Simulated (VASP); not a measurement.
Level of theory: rev-vdW-DF2, VASP's PBE PAW potentials (set 64) (plane waves; VASP 6.6.1).

VASP ran on this input.

**POSCAR**
```
NbC
1
    0.0000000000     2.2579972361     2.2579972361
    2.2579972361     0.0000000000     2.2579972361
    2.2579972361     2.2579972361     0.0000000000
Nb C
1 1
Direct
  0.0000000000   0.0000000000   0.0000000000
  0.5000000000   0.5000000000   0.5000000000
```

### INCAR
```
LASPH = .TRUE.
PARAM1 = 0.1234568
ENCUT = 520   # plane-wave cut-off (eV)
SIGMA = 0.1
LWAVE = .FALSE.
LCHARG = .FALSE.
ISMEAR = 1
LREAL = .FALSE.
ALGO = Normal   # blocked Davidson
AGGAC = 0.0
EDIFF = 1E-7
PREC = Accurate
GGA = MK
NELM = 100
PARAM2 = 0.7114
ISIF = 2   # forces and stress, cell fixed
LMAXMIX = 4   # l cut-off of mixed one-centre charges
LUSE_VDW = .TRUE.
SYSTEM = NbC
ZAB_VDW = -1.8867
```

**KPOINTS**
```
kpoints
0
gamma
14 14 14
0 0 0
```

POTCAR, in this order: Nb_sv C (PBE.64 set). Program: vasp_std.

Output

OSZICAR:
```
       N       E                     dE             d eps       ncg     rms          rms(c)
DAV:   1     0.147863892200E+03    0.14786E+03   -0.92561E+03  2496   0.141E+03
DAV:   2    -0.120192720341E+02   -0.15988E+03   -0.15333E+03  2884   0.487E+02
DAV:   3    -0.206418666585E+02   -0.86226E+01   -0.83089E+01  3600   0.925E+01
DAV:   4    -0.211685490106E+02   -0.52668E+00   -0.51956E+00  3732   0.229E+01
DAV:   5    -0.211926453079E+02   -0.24096E-01   -0.24073E-01  3864   0.403E+00    0.128E+01
DAV:   6    -0.175305840551E+02    0.36621E+01   -0.20510E+01  3828   0.386E+01    0.399E+00
DAV:   7    -0.173578517540E+02    0.17273E+00   -0.96324E-01  3608   0.102E+01    0.224E+00
DAV:   8    -0.173538772513E+02    0.39745E-02   -0.12821E-01  3244   0.386E+00    0.698E-01
DAV:   9    -0.173508231078E+02    0.30541E-02   -0.20017E-02  3468   0.120E+00    0.292E-01
DAV:  10    -0.173512196125E+02   -0.39650E-03   -0.12556E-03  3720   0.430E-01    0.110E-01
DAV:  11    -0.173511366840E+02    0.82929E-04   -0.48924E-04  3128   0.163E-01    0.239E-02
DAV:  12    -0.173511373304E+02   -0.64636E-06   -0.33439E-05  3852   0.781E-02    0.679E-03
DAV:  13    -0.173511370652E+02    0.26514E-06   -0.71877E-07  3620   0.754E-03    0.511E-03
DAV:  14    -0.173511370502E+02    0.15041E-07   -0.41448E-07  3076   0.111E-02
   1 F= -.17351137E+02 E0= -.17350865E+02  d E =-.815661E-03
```

OUTCAR:
```
------------------------ aborting loop because EDIFF is reached ----------------------------------------
  FORCE on cell =-STRESS in cart. coord.  units (eV):
  Direction    XX          YY          ZZ          XY          YZ          ZX
  --------------------------------------------------------------------------------------
  Total       -1.2232398     -1.2232398     -1.2232398     -0.0000000     -0.0000000      0.0000000
  in kB      -85.1181073    -85.1181073    -85.1181073     -0.0000000     -0.0000000      0.0000000
  external PRESSURE =     -85.1181073 kB  Pullay stress =       0.0000000 kB
  volume of cell :       23.03
      direct lattice vectors                 reciprocal lattice vectors
     0.000000000  2.257997236  2.257997236    -0.221435169  0.221435169  0.221435169
     2.257997236  0.000000000  2.257997236     0.221435169 -0.221435169  0.221435169
     2.257997236  2.257997236  0.000000000     0.221435169  0.221435169 -0.221435169
  FREE ENERGIE OF THE ION-ELECTRON SYSTEM (eV)
  ---------------------------------------------------
  free  energy   TOTEN  =       -17.3511370502 eV

  energy  without entropy=      -17.3503213896  energy(sigma->0) =      -17.35086516
```
(Selected blocks of OUTCAR.)

File OUTCAR:
```
 val. band max:       12.0244840943   @ k =   0.1429   0.0714   0.0000

 cond. band min:      12.1290289195   @ k =  -0.2143   0.2143   0.0714


 Fermi energy:        12.1232017099

 k-point     1 :       0.0000    0.0000    0.0000
  band No.  band energies     occupation
      1     -43.7284      2.00000
      2     -19.4774      2.00000
      3     -19.4774      2.00000
      4     -19.4774      2.00000
      5      -1.1790      2.00000
      6      10.7868      2.00000
      7      10.7868      2.00000
      8      10.7868      2.00000
      9      11.8406      2.00048
     10      11.8406      2.00048
     11      11.8406      2.00048
     12      12.3867     -0.00124

 k-point     2 :       0.0714    0.0000    0.0000
  band No.  band energies     occupation
      1     -43.7239      2.00000
      2     -19.5168      2.00000
      3     -19.4812      2.00000
      4     -19.4812      2.00000
      5      -1.0557      2.00000
      6      10.2281      2.00000
      7      10.5384      2.00000
      8      10.5384      2.00000
      9      11.2489      2.00000
     10      11.2489      2.00000
     11      12.1509      0.54992
     12      13.4714     -0.00000

 k-point     3 :       0.1429    0.0000    0.0000
  band No.  band energies     occupation
      1     -43.7111      2.00000
      2     -19.6256      2.00000
      3     -19.4916      2.00000
      4     -19.4916      2.00000
      5      -0.6998      2.00000
      6       9.2010      2.00000
      7       9.6179      2.00000
      8       9.6179      2.00000
      9      11.4440      2.00000
     10      11.4440      2.00000
     11      12.5552     -0.00000
     12      14.9115      0.00000

 k-point     4 :       0.2143    0.0000    0.0000
  band No.  band energies     occupation
      1     -43.6926      2.00000
      2     -19.7796      2.00000
      3     -19.5067      2.00000
      4     -19.5067      2.00000
      5      -0.1501      2.00000
      6       8.0711      2.00000
...
```

The compound is NbC in the rock salt structure. This cell is one point of a volume scan, at 1.03 of the reference volume. The electron count is odd and the run is not spin-polarised, which forces a metal.
